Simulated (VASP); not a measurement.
Calculation: PBE GGA, VASP's PBE PAW potentials (set 64) (plane waves; VASP 6.6.1).

VASP ran on this input.

INCAR:
```
SYSTEM = GaN
PREC = Accurate; ENCUT = 600; LREAL = .False.
LASPH = .True.
EDIFF = 1E-7; NELM = 100; ALGO = Normal
LMAXMIX = 4
ISMEAR = 0; SIGMA = 0.05
GGA = PE
ISIF = 2
LWAVE = .False.; LCHARG = .False.
```

File KPOINTS:
```
K-points
0
gamma
10 10 10
0 0 0
```

POSCAR:
```
GaN
1
    0.0000000000     2.2750713720     2.2068192308
    2.2750713720     0.0000000000     2.2068192308
    2.2750713720     2.2750713720     0.0000000000
Ga N
1 1
Direct
  0.0000000000   0.0000000000   0.0000000000
  0.2500000000   0.2500000000   0.2500000000
```

POTCAR, in this order: Ga_d N (PBE.64 set). Program: vasp_std.

The resulting files:

**OUTCAR**
```
 ion  position               nearest neighbor table
   1  0.000  0.000  0.000-   2 1.95   2 1.95   2 1.95   2 1.95
   2  0.250  0.250  0.250-   1 1.95   1 1.95   1 1.95   1 1.95
  LATTYP: Found a body centered tetragonal cell.
 ALAT       =     3.2174367896
 C/A-ratio  =     1.3717871555
 Subroutine PRICEL returns:
 Original cell was already a primitive cell.
 Subroutine GETGRP returns: Found  8 space group operations
The static configuration has the point symmetry D_2d.
The dynamic configuration has the point symmetry D_2d.
 Subroutine INISYM returns: Found  8 space group operations
 Subroutine IBZKPT returns following result:
 Found    102 irreducible k-points:

 Following reciprocal coordinates:
            Coordinates               Weight
  0.000000  0.000000  0.000000      1.000000
  0.100000 -0.000000  0.000000      8.000000
  0.200000 -0.000000  0.000000      8.000000
  0.300000  0.000000  0.000000      8.000000
  0.400000 -0.000000  0.000000      8.000000
  0.500000  0.000000  0.000000      4.000000
  0.100000  0.100000  0.000000      2.000000
  0.200000  0.100000  0.000000      8.000000
  0.300000  0.100000  0.000000      8.000000
  0.400000  0.100000  0.000000      8.000000
  0.500000  0.100000  0.000000      8.000000
 -0.400000  0.100000  0.000000      8.000000
 -0.300000  0.100000  0.000000      8.000000
 -0.200000  0.100000  0.000000      8.000000
 -0.100000  0.100000  0.000000      4.000000
  0.200000  0.200000  0.000000      2.000000
  0.300000  0.200000  0.000000      8.000000
  0.400000  0.200000  0.000000      8.000000
  0.500000  0.200000  0.000000      8.000000
 -0.400000  0.200000  0.000000      8.000000
 -0.300000  0.200000  0.000000      8.000000
 -0.200000  0.200000  0.000000      4.000000
  0.300000  0.300000  0.000000      2.000000
...
```

OSZICAR:
```
       N       E                     dE             d eps       ncg     rms          rms(c)
DAV:   1     0.970208564156E+02    0.97021E+02   -0.10599E+04  2817   0.270E+03
DAV:   2    -0.582426425749E+01   -0.10285E+03   -0.97342E+02  2987   0.389E+02
DAV:   3    -0.139854257466E+02   -0.81612E+01   -0.79815E+01  3012   0.970E+01
DAV:   4    -0.141396508082E+02   -0.15423E+00   -0.15405E+00  3169   0.140E+01
DAV:   5    -0.141418975114E+02   -0.22467E-02   -0.22467E-02  2968   0.154E+00    0.772E+00
DAV:   6    -0.121334900902E+02    0.20084E+01   -0.59895E+00  4103   0.495E+01    0.265E+00
DAV:   7    -0.121468541646E+02   -0.13364E-01   -0.37121E-01  2662   0.824E+00    0.176E+00
DAV:   8    -0.121430596483E+02    0.37945E-02   -0.69042E-02  3053   0.457E+00    0.774E-01
DAV:   9    -0.121379715634E+02    0.50881E-02   -0.22264E-02  4007   0.388E+00    0.186E-01
DAV:  10    -0.121382651153E+02   -0.29355E-03   -0.18371E-03  3038   0.732E-01    0.686E-02
DAV:  11    -0.121382017797E+02    0.63336E-04   -0.30386E-04  3918   0.325E-01    0.152E-02
DAV:  12    -0.121382075546E+02   -0.57750E-05   -0.28770E-05  2987   0.737E-02    0.869E-03
DAV:  13    -0.121382073646E+02    0.19009E-06   -0.17033E-06  3102   0.131E-02    0.274E-03
DAV:  14    -0.121382073073E+02    0.57295E-07   -0.15139E-07  2393   0.376E-03
   1 F= -.12138207E+02 E0= -.12138207E+02  d E =-.103421E-10
```

### OUTCAR
```
------------------------ aborting loop because EDIFF is reached ----------------------------------------
  FORCE on cell =-STRESS in cart. coord.  units (eV):
  Direction    XX          YY          ZZ          XY          YZ          ZX
  --------------------------------------------------------------------------------------
  Total        0.5830604      0.5830604      1.0685388      0.0000000      0.0000000      0.0000000
  in kB       40.8919007     40.8919007     74.9400645      0.0000000      0.0000000      0.0000000
  external PRESSURE =      52.2412886 kB  Pullay stress =       0.0000000 kB
  volume of cell :       22.84
      direct lattice vectors                 reciprocal lattice vectors
     0.000000000  2.275071372  2.206819231    -0.219773325  0.219773325  0.226570438
     2.275071372  0.000000000  2.206819231     0.219773325 -0.219773325  0.226570438
     2.275071372  2.275071372  0.000000000     0.219773325  0.219773325 -0.226570438
  FREE ENERGIE OF THE ION-ELECTRON SYSTEM (eV)
  ---------------------------------------------------
  free  energy   TOTEN  =       -12.1382073073 eV

  energy  without entropy=      -12.1382073073  energy(sigma->0) =      -12.13820731
```
(Selected blocks of OUTCAR.)

### OUTCAR
```
 val. band max:        5.3903360825   @ k =   0.0000   0.0000   0.0000

 cond. band min:       7.0355799340   @ k =   0.0000   0.0000   0.0000


 Fermi energy:         5.5828129967

 k-point     1 :       0.0000    0.0000    0.0000
  band No.  band energies     occupation
      1     -10.6468      2.00000
      2      -8.1537      2.00000
      3      -8.1537      2.00000
      4      -8.1219      2.00000
      5      -7.8232      2.00000
      6      -7.8218      2.00000
      7       5.2570      2.00000
      8       5.2570      2.00000
      9       5.3903      2.00000
     10       7.0356      0.00000
     11      15.5647      0.00000
     12      15.6506      0.00000
     13      15.6506      0.00000

 k-point     2 :       0.1000   -0.0000    0.0000
  band No.  band energies     occupation
      1     -10.5363      2.00000
      2      -8.1400      2.00000
      3      -8.1274      2.00000
      4      -8.0960      2.00000
      5      -7.8237      2.00000
      6      -7.8237      2.00000
      7       4.2008      2.00000
      8       5.1432      2.00000
      9       5.2479      2.00000
     10       7.8932      0.00000
     11      15.1035      0.00000
     12      15.7928      0.00000
     13      15.7928      0.00000

 k-point     3 :       0.2000   -0.0000    0.0000
  band No.  band energies     occupation
      1     -10.2576      2.00000
      2      -8.1085      2.00000
      3      -8.0881      2.00000
      4      -7.9425      2.00000
      5      -7.8235      2.00000
      6      -7.8201      2.00000
      7       2.3922      2.00000
      8       4.8632      2.00000
      9       5.0012      2.00000
     10       8.9727      0.00000
     11      14.3162      0.00000
     12      15.9796      0.00000
     13      16.1334      0.00000

 k-point     4 :       0.3000    0.0000    0.0000
  band No.  band energies     occupation
      1      -9.9611      2.00000
      2      -8.0810      2.00000
      3      -8.0588      2.00000
...
```

The compound is GaN in the zinc blende structure, a metastable form; wurtzite is the usual one. This cell was strained or had an atom moved on purpose.
